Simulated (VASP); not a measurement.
Output of a VASP run:

OSZICAR:
```
       N       E                     dE             d eps       ncg     rms          rms(c)
DAV:   1     0.598801086425E+02    0.59880E+02   -0.82145E+03  2448   0.133E+03
DAV:   2    -0.298964244604E+02   -0.89777E+02   -0.82029E+02  3708   0.246E+02
DAV:   3    -0.344026788943E+02   -0.45063E+01   -0.44858E+01  3224   0.596E+01
DAV:   4    -0.344426878331E+02   -0.40009E-01   -0.39996E-01  2824   0.641E+00
DAV:   5    -0.344432632116E+02   -0.57538E-03   -0.57534E-03  3144   0.771E-01    0.121E+01
DAV:   6    -0.297397185678E+02    0.47035E+01   -0.17033E+01  3008   0.330E+01    0.416E+00
DAV:   7    -0.297590254482E+02   -0.19307E-01   -0.64832E-01  2764   0.677E+00    0.286E+00
DAV:   8    -0.297512546829E+02    0.77708E-02   -0.78199E-02  2852   0.315E+00    0.488E-01
DAV:   9    -0.297465775736E+02    0.46771E-02   -0.19020E-02  3152   0.104E+00    0.244E-01
DAV:  10    -0.297471387961E+02   -0.56122E-03   -0.25908E-03  2952   0.409E-01    0.132E-01
DAV:  11    -0.297470454852E+02    0.93311E-04   -0.32306E-04  2928   0.149E-01    0.285E-02
DAV:  12    -0.297470490150E+02   -0.35298E-05   -0.83077E-06  2820   0.306E-02    0.843E-03
DAV:  13    -0.297470485389E+02    0.47609E-06   -0.81747E-06  2860   0.243E-02    0.340E-03
DAV:  14    -0.297470485712E+02   -0.32325E-07   -0.27369E-07  2816   0.511E-03
   1 F= -.29747049E+02 E0= -.29747049E+02  d E =-.620821E-11
```

OUTCAR:
```
------------------------ aborting loop because EDIFF is reached ----------------------------------------
  FORCE on cell =-STRESS in cart. coord.  units (eV):
  Direction    XX          YY          ZZ          XY          YZ          ZX
  --------------------------------------------------------------------------------------
  Total        0.0262653      0.0411111      0.0151965      1.8185325      0.0000000      0.0000000
  in kB        0.9899402      1.5494801      0.5727565     68.5406371      0.0000000      0.0000000
  external PRESSURE =       1.0373922 kB  Pullay stress =       0.0000000 kB
  volume of cell :       42.51
      direct lattice vectors                 reciprocal lattice vectors
     1.619306900 -2.742118195  0.000000000     0.315907767 -0.178128126  0.000000000
     1.510874244  2.679514572  0.000000000     0.323288570  0.190912052  0.000000000
     0.000000000  0.000000000  5.011730254     0.000000000  0.000000000  0.199531888
  FREE ENERGIE OF THE ION-ELECTRON SYSTEM (eV)
  ---------------------------------------------------
  free  energy   TOTEN  =       -29.7470485712 eV

  energy  without entropy=      -29.7470485712  energy(sigma->0) =      -29.74704857
```
(Selected blocks of OUTCAR.)

**POSCAR**
```
AlN
1
    1.6193068997    -2.7421181946     0.0000000000
    1.5108742443     2.6795145718     0.0000000000
    0.0000000000     0.0000000000     5.0117302543
Al N
2 2
Direct
  0.6666670000   0.3333330000   0.5000492216
  0.3333330000   0.6666670000   0.0000492216
  0.6666670000   0.3333330000   0.8819507784
  0.3333330000   0.6666670000   0.3819507784
```

Problem. Write an INCAR and KPOINTS that could have produced this output.

Solution. One answer among several that fit: the input of the run itself, PBE GGA, plane waves, VASP's PBE PAW potentials (set 64).

### KPOINTS
```
Automatic mesh
0
Gamma
8 8 4
0 0 0
```

### INCAR
```
SYSTEM = AlN
PREC = Accurate
ENCUT = 600
EDIFF = 1E-7
NELM = 100
ALGO = Normal
LREAL = .FALSE.
LASPH = .TRUE.
ISMEAR = 0
SIGMA = 0.05
GGA = PE
LWAVE = .FALSE.
LCHARG = .FALSE.
ISIF = 2
```

POTCAR, in this order: Al N (PBE.64 set). Program: vasp_std.

The compound is AlN in the wurtzite structure. This cell was strained or had an atom moved on purpose.
